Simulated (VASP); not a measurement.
# EuBrCl in VASP: further runs

One slab, EuBrCl, is run at these levels: PBE+D3(BJ)+U; tasks: single point.

Program: VASP 6.6.1. These are calculated values, not measurements. Logs are shortened: lines on timing, memory, paths and dates and some standing lists are left out, and cuts for length are marked.

## 1. Starting point

The cell holds a slab with vacuum, 3 atoms: a = 4.417 Å, b = 4.417 Å, c = 32.000 Å, α = 90.00°, β = 90.00°, γ = 120.00°.

The cell was built by a generator and needn't be a form met in nature.

## 2. Single point, PBE+D3(BJ)+U, collinear spin, typed start

File INCAR:

```
SYSTEM = EuBrCl
PREC = Accurate ; ENCUT = 520
EDIFF = 1E-7 ; ISMEAR = 0
SIGMA = 0.02 ; LREAL = .FALSE.
LASPH = .TRUE. ; NELM = 150
ALGO = Normal ; ISIF = 2
LWAVE = .FALSE. ; LCHARG = .TRUE.
ISPIN = 2 ; MAGMOM = 7.56 0 0
LORBIT = 11 ; LMAXMIX = 6
LDAU = .TRUE. ; LDAUTYPE = 2
LDAUL = 3 -1 -1 ; LDAUU = 6 0 0
LDAUJ = 0 0 0 ; LDAUPRINT = 1
LDIPOL = .TRUE. ; IDIPOL = 3
DIPOL = 0.5 0.5 0.500 ; GGA = PE
IVDW = 12 ; LELF = .TRUE.
LVHAR = .TRUE. ; LVACPOTAV = .TRUE.
NBANDS = 26
```

File KPOINTS:

```
Automatic mesh
0
G
  6 6 1
  0 0 0
```

File POSCAR:

```
EuBrCl
1.0
    4.4172449356      0.0000000000      0.0000000000
   -2.2086224678      3.8254463290      0.0000000000
    0.0000000000      0.0000000000     32.0000000000
Eu Cl Br
1 1 1
Direct
    0.0000000000      0.0000000000      0.5026992711
    0.3333333333      0.6666666667      0.5461276682
    0.6666666667      0.3333333333      0.4511730606
```

Potentials or basis: VASP PAW PBE potentials, release 64 (Eu, Cl, Br).

On the command line:

```sh
cat potpaw_PBE.64/Eu/POTCAR potpaw_PBE.64/Cl/POTCAR potpaw_PBE.64/Br/POTCAR > POTCAR
mpirun -np 1 vasp_std > vasp.out
```

OUTCAR:

```text
SYSTEM = EuBrCl
   PREC = Accurate
   ENCUT = 520
   EDIFF = 1E-7
   ISMEAR = 0
   LREAL = .FALSE.
   LASPH = .TRUE.
   NELM = 150
   ISIF = 2
   ISPIN = 2
   LORBIT = 11
   GGA = PE
   IVDW = 12
 IVDW          = 12

 ion  position               nearest neighbor table
   1  0.000  0.000  0.503-   2 2.90   2 2.90   2 2.90   3 3.04   3 3.04   3 3.04
   2  0.333  0.667  0.546-   1 2.90   1 2.90   1 2.90
   3  0.667  0.333  0.451-   1 3.04   1 3.04   1 3.04

  LATTYP: Found a hexagonal cell.
 ALAT       =     4.4172449356
 C/A-ratio  =     7.2443345267

  Lattice vectors:

 A1 = (   4.4172449356,   0.0000000000,   0.0000000000)
 A2 = (  -2.2086224678,   3.8254463290,   0.0000000000)
 A3 = (   0.0000000000,   0.0000000000,  32.0000000000)

Analysis of symmetry for initial positions (statically):
=====================================================================
 Subroutine PRICEL returns:
 Original cell was already a primitive cell.

 Routine SETGRP: Setting up the symmetry group for a
 hexagonal supercell.

 Subroutine GETGRP returns: Found  6 space group operations
 (whereof  6 operations were pure point group operations)
 out of a pool of 24 trial point group operations.

The static configuration has the point symmetry C_3v.

Analysis of symmetry for dynamics (positions and initial velocities):
=====================================================================
 Subroutine PRICEL returns:
 Original cell was already a primitive cell.

 Routine SETGRP: Setting up the symmetry group for a
 hexagonal supercell.

 Subroutine GETGRP returns: Found  6 space group operations
 (whereof  6 operations were pure point group operations)
 out of a pool of 24 trial point group operations.

The dynamic configuration has the point symmetry C_3v.

Analysis of structural, dynamic, and magnetic symmetry:
=====================================================================
 Subroutine PRICEL returns:
 Original cell was already a primitive cell.

 Routine SETGRP: Setting up the symmetry group for a
 hexagonal supercell.

 Subroutine GETGRP returns: Found  6 space group operations
 (whereof  6 operations were pure point group operations)
 out of a pool of 24 trial point group operations.

The overall configuration has the point symmetry C_3v.

 Subroutine INISYM returns: Found  6 space group operations
 (whereof  6 operations are pure point group operations),
 and found     1 'primitive' translations

----------------------------------------------------------------------------------------

                                     Primitive cell

  volume of cell :     540.7339

  direct lattice vectors                    reciprocal lattice vectors
     4.417244936  0.000000000  0.000000000     0.226385454  0.130703703  0.000000000
    -2.208622468  3.825446329  0.000000000     0.000000000  0.261407406  0.000000000
     0.000000000  0.000000000 32.000000000     0.000000000  0.000000000  0.031250000

[... 125 lines left out ...]

spin component  2

  0.0021  0.0000  0.0000  0.0017  0.0000  0.0000 -0.0000
  0.0000  0.0021 -0.0000 -0.0000 -0.0004 -0.0000 -0.0000
  0.0000 -0.0000  0.0007  0.0000  0.0000 -0.0004  0.0000
  0.0017 -0.0000  0.0000  0.0014 -0.0000  0.0000 -0.0000
  0.0000 -0.0004  0.0000 -0.0000  0.0007 -0.0000  0.0000
  0.0000 -0.0000 -0.0004  0.0000 -0.0000  0.0021 -0.0000
 -0.0000 -0.0000  0.0000 -0.0000  0.0000 -0.0000  0.0008

 occupancies and eigenvectors

  o =  0.0000  v =  0.0000  0.0000  0.0000  0.0000  0.0000  0.0000  0.0000 -0.6279  0.0000  0.0000  0.7783  0.0000 -0.0000 -0.0000      0.0000  0.0000  0.0000  0.0000  0.0000  0.0000  0.0000  0.0000  0.0000  0.0000  0.0000  0.0000  0.0000  0.0000
  o =  0.0006  v =  0.0000  0.0000  0.0000  0.0000  0.0000  0.0000  0.0000  0.0000  0.2611 -0.0022  0.0000  0.9653 -0.0006 -0.0000      0.0000  0.0000  0.0000  0.0000  0.0000  0.0000  0.0000  0.0000  0.0000  0.0000  0.0000  0.0000  0.0000  0.0000
  o =  0.0006  v =  0.0000  0.0000  0.0000  0.0000  0.0000  0.0000  0.0000 -0.0000  0.0006  0.9653 -0.0000  0.0022  0.2611 -0.0000      0.0000  0.0000  0.0000  0.0000  0.0000  0.0000  0.0000  0.0000  0.0000  0.0000  0.0000  0.0000  0.0000  0.0000
  o =  0.0008  v =  0.0000  0.0000  0.0000  0.0000  0.0000  0.0000  0.0000  0.0000 -0.0000 -0.0000 -0.0000 -0.0000 -0.0000 -1.0000      0.0000  0.0000  0.0000  0.0000  0.0000  0.0000  0.0000  0.0000  0.0000  0.0000  0.0000  0.0000  0.0000  0.0000
  o =  0.0022  v =  0.0000  0.0000  0.0000  0.0000  0.0000  0.0000  0.0000  0.0000 -0.9653  0.0017  0.0000  0.2611 -0.0065  0.0000      0.0000  0.0000  0.0000  0.0000  0.0000  0.0000  0.0000  0.0000  0.0000  0.0000  0.0000  0.0000  0.0000  0.0000
  o =  0.0022  v =  0.0000  0.0000  0.0000  0.0000  0.0000  0.0000  0.0000  0.0000  0.0065  0.2611  0.0000 -0.0017 -0.9653 -0.0000      0.0000  0.0000  0.0000  0.0000  0.0000  0.0000  0.0000  0.0000  0.0000  0.0000  0.0000  0.0000  0.0000  0.0000
  o =  0.0035  v =  0.0000  0.0000  0.0000  0.0000  0.0000  0.0000  0.0000 -0.7783 -0.0000 -0.0000 -0.6279 -0.0000 -0.0000  0.0000      0.0000  0.0000  0.0000  0.0000  0.0000  0.0000  0.0000  0.0000  0.0000  0.0000  0.0000  0.0000  0.0000  0.0000
  o =  0.9792  v =  0.0000 -0.0000  0.0000 -0.0000  0.0000 -0.0000 -1.0000  0.0000  0.0000  0.0000  0.0000  0.0000  0.0000  0.0000      0.0000  0.0000  0.0000  0.0000  0.0000  0.0000  0.0000  0.0000  0.0000  0.0000  0.0000  0.0000  0.0000  0.0000
  o =  0.9795  v =  0.0000  0.6892 -0.0000 -0.0000 -0.7245  0.0000 -0.0000  0.0000  0.0000  0.0000  0.0000  0.0000  0.0000  0.0000      0.0000  0.0000  0.0000  0.0000  0.0000  0.0000  0.0000  0.0000  0.0000  0.0000  0.0000  0.0000  0.0000  0.0000
  o =  0.9795  v =  0.0000 -0.0000 -0.7245 -0.0000  0.0000  0.6892 -0.0000  0.0000  0.0000  0.0000  0.0000  0.0000  0.0000  0.0000      0.0000  0.0000  0.0000  0.0000  0.0000  0.0000  0.0000  0.0000  0.0000  0.0000  0.0000  0.0000  0.0000  0.0000
  o =  0.9797  v =  0.7586 -0.0000  0.0000 -0.6515  0.0000 -0.0000  0.0000  0.0000  0.0000  0.0000  0.0000  0.0000  0.0000  0.0000      0.0000  0.0000  0.0000  0.0000  0.0000  0.0000  0.0000  0.0000  0.0000  0.0000  0.0000  0.0000  0.0000  0.0000
  o =  0.9807  v =  0.0000 -0.7245  0.0000 -0.0000 -0.6892  0.0000 -0.0000  0.0000  0.0000  0.0000  0.0000  0.0000  0.0000  0.0000      0.0000  0.0000  0.0000  0.0000  0.0000  0.0000  0.0000  0.0000  0.0000  0.0000  0.0000  0.0000  0.0000  0.0000
  o =  0.9807  v =  0.0000 -0.0000 -0.6892  0.0000 -0.0000 -0.7245 -0.0000  0.0000  0.0000  0.0000  0.0000  0.0000  0.0000  0.0000      0.0000  0.0000  0.0000  0.0000  0.0000  0.0000  0.0000  0.0000  0.0000  0.0000  0.0000  0.0000  0.0000  0.0000
  o =  0.9827  v = -0.6515 -0.0000 -0.0000 -0.7586 -0.0000 -0.0000 -0.0000  0.0000  0.0000  0.0000  0.0000  0.0000  0.0000  0.0000      0.0000  0.0000  0.0000  0.0000  0.0000  0.0000  0.0000  0.0000  0.0000  0.0000  0.0000  0.0000  0.0000  0.0000

 number of electron      31.0000000 magnetization       6.9999999

 dipolmoment           0.000000      0.000000     -0.033768 electrons x Angstroem

 Free energy of the ion-electron system (eV)
  ---------------------------------------------------
  ext. energy  EPLUGINS =         0.00000000
  ---------------------------------------------------
  free energy    TOTEN  =       -20.93251670 eV

  energy without entropy =      -20.93251670  energy(sigma->0) =      -20.93251670

 E-fermi :  -4.2611     XC(G=0):  -1.7684

 val. band max:       -4.4858943877   @ k =   0.0000   0.0000   0.0000
 cond. band min:      -1.3287585629   @ k =   0.5000   0.0000   0.0000
 fundamental gap:      3.1571358248
 Fermi energy:        -4.2611150915

 spin component 1

 k-point     1 :       0.0000    0.0000    0.0000
  band No.  band energies     occupation
      1     -43.7872      1.00000
      2     -22.9073      1.00000
      3     -22.7256      1.00000
      4     -22.7256      1.00000
      5     -19.2455      1.00000
      6     -18.5640      1.00000
[... 192 lines left out ...]
     25       2.5817      0.00000
     26       3.0737      0.00000
 Fermi energy:        -4.2611150915

 spin component 2

 k-point     1 :       0.0000    0.0000    0.0000
  band No.  band energies     occupation
      1     -40.6332      1.00000
      2     -20.8684      1.00000
      3     -20.4537      1.00000
      4     -20.4537      1.00000
      5     -19.1975      1.00000
      6     -18.3956      1.00000
[... 192 lines left out ...]
     25       4.6173      0.00000
     26       4.6640      0.00000

------------------------ aborting loop because EDIFF is reached ----------------------------------------

 vacuum level on the upper side and lower side of the slab       (xc-potential included)        -0.197         0.039

 Edisp (eV)   -0.44185

 E8    (eV) :    -0.2092

  FORCE on cell =-STRESS in cart. coord.  units (eV):
  Direction    XX          YY          ZZ          XY          YZ          ZX
  --------------------------------------------------------------------------------------
  -------------------------------------------------------------------------------------
  Total       0.08441     0.08441     0.01695    -0.00000     0.00000    -0.00000
  in kB       0.25011     0.25011     0.05021    -0.00000     0.00000    -0.00000
  external pressure =        0.18 kB  Pullay stress =        0.00 kB

 VOLUME and BASIS-vectors are now :
 -----------------------------------------------------------------------------
  energy-cutoff  :      520.00
  volume of cell :      540.73
      direct lattice vectors                 reciprocal lattice vectors
     4.417244936  0.000000000  0.000000000     0.226385454  0.130703703  0.000000000
    -2.208622468  3.825446329  0.000000000     0.000000000  0.261407406  0.000000000
     0.000000000  0.000000000 32.000000000     0.000000000  0.000000000  0.031250000

 POSITION                                       TOTAL-FORCE (eV/Angst)
 -----------------------------------------------------------------------------------
      0.00000      0.00000     16.08638        -0.000000      0.000000      0.003708
     -0.00000      2.55030     17.47609         0.000000     -0.000000      0.015376
      2.20862      1.27515     14.43754         0.000000      0.000000     -0.019085
 -----------------------------------------------------------------------------------
    total drift:                                0.000000     -0.000000      0.000957

  FREE ENERGIE OF THE ION-ELECTRON SYSTEM (eV)
  ---------------------------------------------------
  free  energy   TOTEN  =       -21.3743623428 eV

  energy  without entropy=      -21.3743623428  energy(sigma->0) =      -21.37436234

 vacuum level on the upper side and lower side of the slab         1.039         1.401

 total charge

# of ion       s       p       d       f       tot
--------------------------------------------------
    1        2.024   5.792   0.197   6.864  14.878
    2        1.593   3.565   0.000   0.000   5.158
    3        1.605   3.293   0.007   0.000   4.904
--------------------------------------------------
tot          5.222  12.650   0.204   6.864  24.940

 magnetization (x)

# of ion       s       p       d       f       tot
--------------------------------------------------
    1       -0.016  -0.121   0.030   6.845   6.738
    2       -0.001  -0.023   0.000   0.000  -0.024
    3       -0.002  -0.026   0.002   0.000  -0.026
--------------------------------------------------
tot         -0.020  -0.169   0.032   6.845   6.688
```

Wall time 13 min (1 thread of Intel Xeon Platinum 8259CL at 2.50GHz (Skylake/Cascade Lake), shared host); peak memory 1 GiB.

Results:

- Free energy: -21.3744 eV
- Largest force: 0.019 eV/Å
- Band gap on the k mesh: 3.16 eV, indirect (least direct gap 3.24 eV)
- Net moment: 7.00 μB per cell
- Site moments: Eu +6.74; Cl -0.02; Br -0.03 μB
- Valence electrons inside the program's atomic spheres: Eu 14.88; Cl 5.16; Br 4.90
- Dispersion energy per atom: -0.147 eV
- Ionisation potential of the upper face: 5.52 eV

Forces in eV/Å, atoms in the order of the input:
```
Eu   0.000  0.000  0.004
Cl   0.000  0.000  0.015
Br   0.000  0.000 -0.019
```

Levels at points of the mesh, in eV from the valence-band top:
Spin up:
```
           k point  band 17  band 18  band 19  band 20  band 21  band 22
(0.00, 0.00, 0.00)    -0.02     0.00     0.00     3.25     3.94     3.94
(0.50, 0.00, 0.00)    -0.19    -0.09    -0.08     3.16     4.89     5.45
```
Spin down:
```csv
k point,band 9,band 10,band 11,band 12,band 13,band 14,band 15,band 16
"(0.00, 0.00, 0.00)",-3.20,-2.18,-1.97,-1.97,3.49,4.64,4.64,4.87
"(0.50, 0.00, 0.00)",-3.02,-2.57,-2.21,-2.19,3.68,5.54,5.89,6.25
```

Eigenvalues of the final occupation matrices:
| site | spin | trace | eigenvalues |
| --- | --- | --- | --- |
| site 1 f | 1 | 6.86 | 0.98 0.98 0.98 0.98 0.98 0.98 0.98 |
| site 1 f | 2 | 0.01 | 0.00 0.00 0.00 0.00 0.00 0.00 0.00 |

Caveat: spin-orbit coupling is left out, which moves the levels of the heavy elements. The state reached can hang on the start; a lower one may exist.

## 3. Single point, PBE+D3(BJ)+U, collinear spin, typed start

File INCAR:

```
PREC = Accurate
ENCUT = 520
EDIFF = 1E-6
ISMEAR = 0
SIGMA = 0.02
LREAL = F
LASPH = T
NELM = 150
ALGO = Fast
ISIF = 2
LWAVE = F
LCHARG = F
ISPIN = 2
MAGMOM = 7.56 0 0
LORBIT = 11
LMAXMIX = 6
LDAU = T
LDAUTYPE = 2
LDAUL = 3 -1 -1
LDAUU = 6 0 0
LDAUJ = 0 0 0
LDAUPRINT = 1
LDIPOL = T
IDIPOL = 3
DIPOL = 0.5 0.5 0.500
GGA = PE
IVDW = 12
NBANDS = 26
```

File KPOINTS:

```
regular mesh
0
Gamma
  6 6 1
```

File POSCAR:

```
EuBrCl
1.0
    4.4178659196      0.0000000000      0.0000000000
   -2.2089329598      3.8259841169      0.0000000000
    0.0000000000      0.0000000000     32.0000000000
Eu Cl Br
1 1 1
Direct
    0.0000000000      0.0000000000      0.5026924383
    0.3333333333      0.6666666667      0.5460662653
    0.6666666667      0.3333333333      0.4512412963
```

Potentials or basis: VASP PAW PBE potentials, release 64 (Eu, Cl, Br).

On the command line:

```sh
cat potpaw_PBE.64/Eu/POTCAR potpaw_PBE.64/Cl/POTCAR potpaw_PBE.64/Br/POTCAR > POTCAR
mpirun -np 1 vasp_std > vasp.out
```

Run time: 20 min. Hardware: 1 thread of Intel Xeon Platinum 8259CL at 2.50GHz (Skylake/Cascade Lake), shared host; peak memory 1 GiB.

The run converged. Its results:

```
Free energy                                           : -21.3743 eV
Largest force                                         : 0.027 eV/Å
Band gap on the k mesh                                : 3.16 eV, indirect (least direct gap 3.24 eV)
Net moment                                            : 7.00 μB per cell
Site moments                                          : Eu +6.74; Cl -0.02; Br -0.03 μB
Valence electrons inside the program's atomic spheres : Eu 14.88; Cl 5.16; Br 4.91
Dispersion energy per atom                            : -0.147 eV
```

Forces on the atoms (eV/Å):
```
Eu   0.000  0.000  0.006
Cl   0.000  0.000  0.020
Br   0.000  0.000 -0.027
```

Levels at points of the mesh, in eV from the valence-band top:
Spin up:
| k point | band 16 | band 17 | band 18 | band 19 | band 20 | band 21 | band 22 | band 23 |
| --- | --- | --- | --- | --- | --- | --- | --- | --- |
| (0.00, 0.00, 0.00) | -0.16 | -0.02 | 0.00 | 0.00 | 3.25 | 3.93 | 3.93 | 4.57 |
| (0.50, 0.00, 0.00) | -0.21 | -0.19 | -0.09 | -0.08 | 3.16 | 4.88 | 5.45 | 5.73 |
Spin down:
```csv
k point,band 9,band 10,band 11,band 12,band 13,band 14,band 15,band 16
"(0.00, 0.00, 0.00)",-3.20,-2.18,-1.97,-1.97,3.49,4.64,4.64,4.86
"(0.50, 0.00, 0.00)",-3.03,-2.57,-2.21,-2.20,3.68,5.54,5.89,6.25
```

Eigenvalues of the final occupation matrices:
| site | spin | trace | eigenvalues |
| --- | --- | --- | --- |
| site 1 f | 1 | 6.86 | 0.98 0.98 0.98 0.98 0.98 0.98 0.98 |
| site 1 f | 2 | 0.01 | 0.00 0.00 0.00 0.00 0.00 0.00 0.00 |

Caveat: spin-orbit coupling is left out, which moves the levels of the heavy elements. The state reached can hang on the start; a lower one may exist.
